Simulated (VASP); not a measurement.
OSZICAR of a VASP run on PbO2 (rutile):

File OSZICAR:
```
...
RMM:  16    -0.800012966215E+01    0.44120E-06   -0.14564E-06  4444   0.163E-04    0.169E-06
 Linear response to external field, progress :
  Direction:   2
       N       E                     dE             d eps       ncg     rms          rms(c)
RMM:   1    -0.139089638709E+01   -0.13909E+01   -0.78589E+00  8519   0.708E+00
RMM:   2    -0.806095152692E+01   -0.66701E+01   -0.81217E-02  8396   0.192E+00    0.307E+00
RMM:   3    -0.798028324089E+01    0.80668E-01   -0.39604E-01  8831   0.276E+00    0.193E+00
RMM:   4    -0.795803223853E+01    0.22251E-01   -0.55902E-02  8296   0.179E+00    0.997E-01
RMM:   5    -0.799850574238E+01   -0.40474E-01   -0.27227E-02  8448   0.128E+00    0.152E-01
RMM:   6    -0.799934134516E+01   -0.83560E-03   -0.62152E-03  8214   0.519E-01    0.473E-02
RMM:   7    -0.800026367839E+01   -0.92233E-03   -0.23540E-03  8546   0.219E-01    0.339E-02
RMM:   8    -0.800036746149E+01   -0.10378E-03   -0.55436E-04  8651   0.999E-02    0.747E-03
RMM:   9    -0.800020907446E+01    0.15839E-03   -0.17405E-05  8431   0.428E-02    0.149E-03
RMM:  10    -0.800030558668E+01   -0.96512E-04   -0.71258E-05  8861   0.173E-02    0.135E-03
RMM:  11    -0.800025673104E+01    0.48856E-04   -0.15314E-05  8783   0.772E-03    0.562E-04
RMM:  12    -0.800026060389E+01   -0.38729E-05   -0.73474E-06  8744   0.280E-03    0.156E-04
RMM:  13    -0.800026165384E+01   -0.10499E-05   -0.10402E-05  8128   0.130E-03    0.575E-05
RMM:  14    -0.800025763954E+01    0.40143E-05   -0.14009E-06  6609   0.571E-04    0.238E-05
RMM:  15    -0.800025838977E+01   -0.75023E-06   -0.44177E-06  5277   0.284E-04    0.156E-05
RMM:  16    -0.800025769018E+01    0.69959E-06   -0.25369E-06  4553   0.163E-04    0.154E-06
 Linear response to external field, progress :
  Direction:   3
       N       E                     dE             d eps       ncg     rms          rms(c)
RMM:   1    -0.138447068427E+01   -0.13845E+01   -0.78815E+00  5152   0.700E+00
RMM:   2    -0.183123345017E+01   -0.44676E+00   -0.79277E-02  5138   0.184E+00    0.166E+00
RMM:   3    -0.181233935123E+01    0.18894E-01   -0.20977E-02  5272   0.986E-01    0.931E-01
RMM:   4    -0.183483580526E+01   -0.22496E-01   -0.20309E-02  5251   0.877E-01    0.685E-02
RMM:   5    -0.183717635601E+01   -0.23406E-02   -0.17520E-03  5189   0.354E-01    0.181E-02
RMM:   6    -0.183771518683E+01   -0.53883E-03   -0.54682E-04  5265   0.125E-01    0.753E-03
RMM:   7    -0.183752828097E+01    0.18691E-03   -0.95271E-05  5267   0.521E-02    0.269E-03
RMM:   8    -0.183762886742E+01   -0.10059E-03   -0.35507E-05  5079   0.232E-02    0.500E-04
RMM:   9    -0.183763749629E+01   -0.86289E-05   -0.67434E-06  5301   0.973E-03    0.324E-04
RMM:  10    -0.183762054948E+01    0.16947E-04    0.72492E-07  5408   0.395E-03    0.768E-05
RMM:  11    -0.183762355147E+01   -0.30020E-05   -0.84519E-07  5016   0.154E-03    0.375E-05
RMM:  12    -0.183762322396E+01    0.32751E-06   -0.13405E-08  3731   0.684E-04    0.134E-05
RMM:  13    -0.183762322870E+01   -0.47358E-08   -0.14670E-07  2945   0.321E-04    0.653E-06
 Linear response DOF=           4
 Linear response progress:
  Degree of freedom:   1/  4
       N       E                     dE             d eps       ncg     rms          rms(c)
RMM:   1    -0.340336100592E+00   -0.34034E+00    0.18609E-01  8807   0.610E+00
RMM:   2    -0.338940893185E+00    0.13952E-02   -0.33114E-02  9287   0.148E+00    0.118E-01
RMM:   3    -0.338177848547E+00    0.76304E-03   -0.37009E-03 10298   0.482E-01    0.714E-02
RMM:   4    -0.337234980000E+00    0.94287E-03   -0.89287E-04 10806   0.205E-01    0.244E-02
RMM:   5    -0.337062277468E+00    0.17270E-03   -0.17820E-04 10774   0.880E-02    0.983E-03
RMM:   6    -0.337112845100E+00   -0.50568E-04   -0.43442E-05 10711   0.390E-02    0.390E-03
RMM:   7    -0.337130786142E+00   -0.17941E-04   -0.15238E-05 11083   0.167E-02    0.187E-03
RMM:   8    -0.337142093933E+00   -0.11308E-04   -0.13278E-06 10874   0.724E-03    0.814E-04
RMM:   9    -0.337150025345E+00   -0.79314E-05   -0.12331E-06 11028   0.314E-03    0.107E-04
RMM:  10    -0.337151379134E+00   -0.13538E-05   -0.26721E-06 10642   0.128E-03    0.607E-05
RMM:  11    -0.337151437646E+00   -0.58512E-07   -0.76509E-07 11094   0.645E-04    0.192E-05
RMM:  12    -0.337151513455E+00   -0.75809E-07   -0.16732E-07 10954   0.334E-04    0.881E-06
RMM:  13    -0.337151577923E+00   -0.64469E-07   -0.17244E-07 11207   0.177E-04    0.588E-06
RMM:  14    -0.337151659543E+00   -0.81620E-07   -0.91024E-08 11103   0.105E-04    0.295E-06
RMM:  15    -0.337151613536E+00    0.46008E-07   -0.16306E-07 11222   0.621E-05    0.239E-06
RMM:  16    -0.337151617039E+00   -0.35036E-08   -0.33129E-08  9812   0.409E-05    0.155E-06
 Linear response progress:
  Degree of freedom:   2/  4
       N       E                     dE             d eps       ncg     rms          rms(c)
RMM:   1    -0.322328578778E+00   -0.32233E+00    0.15464E-01  5646   0.589E+00
RMM:   2    -0.322079963232E+00    0.24862E-03   -0.30889E-02  6004   0.146E+00    0.105E-01
RMM:   3    -0.322031450610E+00    0.48513E-04   -0.34816E-03  6639   0.422E-01    0.602E-02
RMM:   4    -0.321319794317E+00    0.71166E-03   -0.10766E-03  6947   0.163E-01    0.109E-02
RMM:   5    -0.321264148832E+00    0.55645E-04   -0.21096E-04  6849   0.603E-02    0.556E-03
RMM:   6    -0.321278035837E+00   -0.13887E-04   -0.41971E-05  7067   0.265E-02    0.245E-03
RMM:   7    -0.321299857512E+00   -0.21822E-04   -0.12700E-05  6930   0.940E-03    0.698E-04
RMM:   8    -0.321302372130E+00   -0.25146E-05   -0.34181E-06  6960   0.405E-03    0.267E-04
RMM:   9    -0.321303204292E+00   -0.83216E-06   -0.52661E-07  7021   0.174E-03    0.153E-04
RMM:  10    -0.321305695265E+00   -0.24910E-05   -0.22994E-08  7022   0.831E-04    0.401E-05
RMM:  11    -0.321305312971E+00    0.38229E-06   -0.40082E-07  7187   0.421E-04    0.133E-05
RMM:  12    -0.321305382593E+00   -0.69622E-07    0.26593E-07  7230   0.217E-04    0.549E-06
RMM:  13    -0.321305496923E+00   -0.11433E-06   -0.74620E-08  7330   0.116E-04    0.124E-06
RMM:  14    -0.321305487139E+00    0.97844E-08    0.24269E-08  6839   0.689E-05    0.155E-06
 Linear response progress:
  Degree of freedom:   3/  4
       N       E                     dE             d eps       ncg     rms          rms(c)
RMM:   1    -0.374171425583E+00   -0.37417E+00    0.23878E-01 13778   0.336E+00
RMM:   2    -0.364843113482E+00    0.93283E-02   -0.13547E-02  9197   0.899E-01    0.148E-01
RMM:   3    -0.366081534327E+00   -0.12384E-02   -0.29979E-03 10637   0.372E-01    0.860E-02
RMM:   4    -0.367162332406E+00   -0.10808E-02   -0.77547E-04  9926   0.164E-01    0.330E-02
RMM:   5    -0.367481767150E+00   -0.31943E-03   -0.18224E-04 10828   0.838E-02    0.115E-02
RMM:   6    -0.367369494897E+00    0.11227E-03   -0.34012E-05 10079   0.348E-02    0.540E-03
RMM:   7    -0.367364873984E+00    0.46209E-05   -0.74991E-06 11272   0.164E-02    0.159E-03
RMM:   8    -0.367387260238E+00   -0.22386E-04   -0.20697E-06 10000   0.690E-03    0.639E-04
RMM:   9    -0.367384992170E+00    0.22681E-05   -0.78471E-07 11202   0.315E-03    0.238E-04
RMM:  10    -0.367383273059E+00    0.17191E-05    0.82098E-08 11099   0.121E-03    0.894E-05
RMM:  11    -0.367383688122E+00   -0.41506E-06    0.25606E-08 11121   0.482E-04    0.491E-05
RMM:  12    -0.367383957274E+00   -0.26915E-06    0.22846E-08 11046   0.213E-04    0.123E-05
RMM:  13    -0.367384059024E+00   -0.10175E-06    0.14847E-08 10946   0.101E-04    0.430E-06
RMM:  14    -0.367384036969E+00    0.22055E-07    0.21092E-08 11379   0.474E-05    0.125E-06
RMM:  15    -0.367384048579E+00   -0.11610E-07    0.20045E-08 11797   0.277E-05    0.613E-07
RMM:  16    -0.367384042856E+00    0.57231E-08    0.23137E-08 11138   0.194E-05    0.240E-07
 Linear response progress:
  Degree of freedom:   4/  4
       N       E                     dE             d eps       ncg     rms          rms(c)
RMM:   1    -0.361834802723E+00   -0.36183E+00    0.27488E-01 11915   0.341E+00
RMM:   2    -0.352989159716E+00    0.88456E-02   -0.11337E-02  7999   0.892E-01    0.142E-01
RMM:   3    -0.354260177647E+00   -0.12710E-02   -0.27682E-03  9166   0.380E-01    0.798E-02
RMM:   4    -0.355757361587E+00   -0.14972E-02   -0.76590E-04  8330   0.170E-01    0.152E-02
RMM:   5    -0.355558796144E+00    0.19857E-03   -0.12782E-04  9425   0.747E-02    0.804E-03
RMM:   6    -0.355522515438E+00    0.36281E-04   -0.28293E-05  9331   0.298E-02    0.132E-03
RMM:   7    -0.355537573930E+00   -0.15058E-04   -0.86425E-06 10330   0.127E-02    0.694E-04
RMM:   8    -0.355540106956E+00   -0.25330E-05   -0.45875E-07  9631   0.398E-03    0.367E-04
RMM:   9    -0.355540140701E+00   -0.33745E-07   -0.31147E-07  9902   0.162E-03    0.667E-05
RMM:  10    -0.355541025276E+00   -0.88458E-06   -0.23084E-08  9652   0.665E-04    0.433E-05
RMM:  11    -0.355540925859E+00    0.99417E-07   -0.54865E-08 10107   0.298E-04    0.216E-05
RMM:  12    -0.355540908798E+00    0.17060E-07   -0.33575E-08  9858   0.131E-04    0.555E-06
RMM:  13    -0.355540946546E+00   -0.37748E-07   -0.35164E-08 10292   0.564E-05    0.320E-06
RMM:  14    -0.355540945014E+00    0.15321E-08   -0.19539E-08 10153   0.318E-05    0.525E-07
 Linear response finished
```

Problem. The linear-response steps are labelled RMM. Does this mean that the INCAR had ALGO = Fast or VeryFast?

Solution. No. VASP's linear-response steps carry this label under other settings too. The INCAR had ALGO = Normal, which uses blocked Davidson for the ground state.

Problem. Did the last linear-response loop converge, and is its E the crystal's total energy?

Solution. It converged: the last changes are below EDIFF. Its E belongs to the response and isn't the crystal's total energy. Nor does a converged loop show that the k-mesh (6×6×8) is dense enough for the dielectric constant. The run had EDIFF = 1E-8, NELM = 100 (LDA (Ceperley-Alder, Perdew-Zunger), plane waves, VASP's LDA PAW potentials (set 64)).

The compound is PbO2 in the rutile structure. It was relaxed first.
